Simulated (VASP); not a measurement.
Here is the system:

```xyz
3
Lattice="1.5846 -2.7447 0.0000 1.5846 2.7447 0.0000 0.0000 0.0000 3.5469" Properties=species:S:1:pos:R:3 pbc="T T T"
Zr     1.5846     2.7447     0.0000
B      1.5846     0.9149     1.7735
B      1.5846    -0.9149     1.7735
```

Level of theory: PBE GGA, VASP's PBE PAW potentials (set 64) (plane waves; VASP). Numerical set-up: 600 eV cut-off, 10×10×8 Γ-centred mesh, first-order Methfessel-Paxton smearing of 0.10 eV, potentials Zr_sv B.

Each row applies one change to this cell, which was relaxed at other settings and keeps the small stress of the first row; at a fixed cut-off the stress holds a Pulay part, so it need not integrate to ΔE exactly. Stress is in GPa, positive when the cell is compressed.

| change | ΔE (meV/atom) | σxx | σyy | σzz | largest shear component, with its sign (GPa) | largest force (eV/Å) |
|---|---|---|---|---|---|---|
| none | 0.0 | 0.18 | 0.18 | 0.09 | 0.00 | 0.000 |
| uniaxial strain of +1.5 % along y | 3.6 | -0.71 | -7.85 | -1.60 | 0.00 | 0.032 |
| atom 1 (Zr) moved by -0.025 Å along x | 1.3 | 0.21 | 0.19 | 0.16 | 0.00 | 0.324 |
| atom 3 (B) moved by 0.150 Å along x | 56.6 | 4.34 | 1.66 | 0.58 | 1.13 | 2.303 |
| atom 3 (B) moved by -0.050 Å along y | 6.0 | -0.04 | 1.02 | 0.12 | 0.00 | 0.720 |
| biaxial strain of -1.5 % in the xz plane | 9.7 | 11.12 | 3.10 | 9.05 | 0.00 | 0.023 |
| isotropic strain of +4.0 % | 96.8 | -23.05 | -23.05 | -20.54 | 0.00 | 0.000 |
| biaxial strain of -1.0 % in the xz plane | 4.3 | 7.29 | 2.07 | 5.92 | 0.00 | 0.015 |
| biaxial strain of -3.0 % in the xy plane | 39.4 | 21.33 | 21.33 | 8.55 | 0.00 | 0.000 |

Failed runs are left out, and for metals the shear rows, which the mesh's noise covers.

The compound is ZrB2 in the AlB2 type structure.
